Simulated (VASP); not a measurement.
Given:

```yaml
crystal:
  lattice:
    - [0.00000, 2.16453, 2.16453]
    - [2.16453, 0.00000, 2.16453]
    - [2.16453, 2.16453, 0.00000]
  atoms:
    - { symbol: Be, position: [0.25000, 0.25000, 0.25000] }
    - { symbol: Be, position: [0.75000, 0.75000, 0.75000] }
    - { symbol: C, position: [0.00000, 0.00000, 0.00000] }
```

Computed with PBE0 hybrid, VASP's PBE PAW potentials (set 64) (plane waves; VASP). Run with 520 eV cut-off, 6×6×6 Γ-centred mesh, Gaussian smearing of 0.050 eV, potentials Be C.

Q: Give the stress tensor in GPa (positive for a compressed cell).

A: 
```
-3.05   0.00   0.00
 0.00  -3.05   0.00
 0.00   0.00  -3.05
```
The pressure is its mean diagonal, -3.05 GPa.

The compound is Be2C in the antifluorite structure. It was relaxed first. The cell's shape comes from a PBE relaxation.
